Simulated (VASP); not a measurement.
Calculation: revPBE GGA, VASP's PBE PAW potentials (set 64) (plane waves; VASP 6.6.1).

A VASP calculation is set up with these files.

**KPOINTS**
```
Automatic
0
gamma
 1 1 1
0 0 0
```

### INCAR
```
! general
SYSTEM  = N atom
PREC    = Normal
ENCUT   = 520
LREAL   = .False.
LASPH   = .True.
ISYM    = 0

! electronic loop
EDIFF   = 1E-6
NELM    = 200
ALGO    = All

! smearing
ISMEAR  = 0
SIGMA   = 0.01

! functional
GGA     = RE

! spin
ISPIN   = 2
MAGMOM  = 3
NUPDOWN = 3

! output
LWAVE   = .False.
LCHARG  = .False.
LORBIT  = 10
```

### POSCAR
```
N atom
1
   12.0000000000     0.0000000000     0.0000000000
    0.0000000000    12.5000000000     0.0000000000
    0.0000000000     0.0000000000    13.0000000000
N
1
Direct
  0.0000000000   0.0000000000   0.0000000000
```

POTCAR, in this order: N (PBE.64 set). Program: vasp_gam. Read from the step before: WAVECAR.

The resulting files:

OUTCAR:
```
 ion  position               nearest neighbor table
   1  0.000  0.000  0.000-
 Subroutine IBZKPT returns following result:
 Found      1 irreducible k-points:

 Following reciprocal coordinates:
            Coordinates               Weight
  0.000000  0.000000  0.000000      1.000000
   k-points           NKPTS =      1   k-points in BZ     NKDIM =      1   number of bands    NBANDS=      8
   number of dos      NEDOS =    301   number of ions     NIONS =      1
   total plane-waves  NPLWV = 392000
   dimension x,y,z NGX =    70 NGY =   70 NGZ =   80
   dimension x,y,z NGXF=   140 NGYF=  140 NGZF=  160
   ions per type =               1
   PREC   = normal    normal or accurate (medium, high low for compatibility)
   ISTART =      1    job   : 0-new  1-cont  2-samecut
   ICHARG =      0    charge: 1-file 2-atom 10-const
   ISPIN  =      2    spin polarized calculation?
   LNONCOLLINEAR =      F non collinear calculations
   LSORBIT =      F    spin-orbit coupling
   INIWAV =      1    electr: 0-lowe 1-rand  2-diag
   ENCUT  =  520.0 eV  38.22 Ry    6.18 a.u.  22.31 23.24 24.17*2*pi/ulx,y,z
   NELM   =    200;   NELMIN=  2; NELMDL=  0     # of ELM steps
   EDIFF  = 0.1E-05   stopping-criterion for ELM
   LREAL  =      F    real-space projection
   NLSPLINE    = F    spline interpolate recip. space projectors
   LMAXMIX     =    2 max onsite mixed and CHGCAR
   VOSKOWN=      0    Vosko Wilk Nusair interpolation
   EDIFFG = 0.1E-04   stopping-criterion for IOM
   NSW    =      0    number of steps for IOM
   NBLOCK =      1;   KBLOCK =      1    inner block; outer block
   IBRION =     -1    ionic relax: 0-MD 1-quasi-New 2-CG
   NFREE  =      0    steps in history (QN), initial steepest desc. (CG)
   ISIF   =      2    stress and relaxation
   ISYM   =      0    0-nonsym 1-usesym 2-fastsym
   TEIN   =    0.0    initial temperature
   TEBEG  =    0.0;   TEEND  =   0.0 temperature during run
   SMASS  =  -3.00    Nose mass-parameter (am)
   PSTRESS=    0.0 pullay stress
   NELECT =       5.0000    total number of electrons
   EFERMI =   0.00;   METHOD = LEGACY
   ISMEAR =     0;   SIGMA  =   0.01  broadening in eV -4-tet -1-fermi 0-gaus
   IALGO  =     58    algorithm
   LDIAG  =      T    sub-space diagonalisation (order eigenvalues)
   IMIX   =      4    mixing-type and parameters
     AMIX     =   0.40;   BMIX     =  1.00
     AMIX_MAG =   1.60;   BMIX_MAG =  1.00
     AMIN     =   0.10
   GGA     = RE    functional components
   VOSKOWN =     0    Vosko Wilk Nusair interpolation
   LHFCALC =     F    Hartree Fock is set to
   LHFONE  =     F    Hartree Fock one center treatment
   AEXX    =    0.0000 exact exchange contribution
   IVDW    =     0    specifies the selected vdW correction
   LEPSILON=     F    determine dielectric tensor
   LRPA    =     F    only Hartree local field effects (RPA)
  energy-cutoff  :      520.00
  volume of cell :     1950.00
      direct lattice vectors                 reciprocal lattice vectors
    12.000000000  0.000000000  0.000000000     0.083333333  0.000000000  0.000000000
     0.000000000 12.500000000  0.000000000     0.000000000  0.080000000  0.000000000
     0.000000000  0.000000000 13.000000000     0.000000000  0.000000000  0.076923077
 k-point     1 :   0.0000 0.0000 0.0000  plane waves:   26244
 maximum number of plane-waves:     26244
```

### OSZICAR
```
       N       E                     dE             d eps       ncg     rms           ort
SDA:   1    -0.317893629378E+01   -0.31789E+01    0.00000E+00     8   0.290E-02   0.000E+00
CGA:   2    -0.317977145727E+01   -0.83516E-03   -0.83606E-03     8   0.101E-02  -0.106E-04
CGA:   3    -0.318000949333E+01   -0.23804E-03   -0.23787E-03     8   0.104E-03   0.598E-05
CGA:   4    -0.318003540974E+01   -0.25916E-04   -0.25912E-04     8   0.191E-04   0.131E-06
CGA:   5    -0.318004142566E+01   -0.60159E-05   -0.60465E-05     8   0.496E-05  -0.309E-06
CGA:   6    -0.318004288128E+01   -0.14556E-05   -0.14649E-05     8   0.890E-06  -0.123E-06
SDA:   7    -0.318004320759E+01   -0.32631E-06   -0.37351E-06     8   0.424E-06  -0.238E-06
   1 F= -.31800432E+01 E0= -.31800432E+01  d E =-.273750E-23  mag=     3.0000
```

OUTCAR:
```
------------------------ aborting loop because EDIFF is reached ----------------------------------------
  FORCE on cell =-STRESS in cart. coord.  units (eV):
  Direction    XX          YY          ZZ          XY          YZ          ZX
  --------------------------------------------------------------------------------------
  Total       -0.0191454     -0.0164917     -0.0199173     -0.0000000     -0.0000000     -0.0000000
  in kB       -0.0157304     -0.0135500     -0.0163646     -0.0000000     -0.0000000     -0.0000000
  external PRESSURE =      -0.0152150 kB  Pullay stress =       0.0000000 kB
  volume of cell :     1950.00
      direct lattice vectors                 reciprocal lattice vectors
    12.000000000  0.000000000  0.000000000     0.083333333  0.000000000  0.000000000
     0.000000000 12.500000000  0.000000000     0.000000000  0.080000000  0.000000000
     0.000000000  0.000000000 13.000000000     0.000000000  0.000000000  0.076923077
 POSITION                                       TOTAL-FORCE (eV/Angst)
 -----------------------------------------------------------------------------------
      0.00000      0.00000      0.00000        -0.000000     -0.000000     -0.000000
 -----------------------------------------------------------------------------------
    total drift:                               -0.000000     -0.000000     -0.000000
  FREE ENERGIE OF THE ION-ELECTRON SYSTEM (eV)
  ---------------------------------------------------
  free  energy   TOTEN  =        -3.1800432076 eV

  energy  without entropy=       -3.1800432076  energy(sigma->0) =       -3.18004321

 total charge

# of ion       s       p       d       tot
------------------------------------------
    1        1.369   1.909   0.000   3.278

 magnetization (x)

# of ion       s       p       d       tot
------------------------------------------
    1        0.037   1.909   0.000   1.946
```
(Selected blocks of OUTCAR.)

The atom is in its quartet ground state, 2s² 2p³ with three unpaired p electrons.

The cell is a free atom in a box.
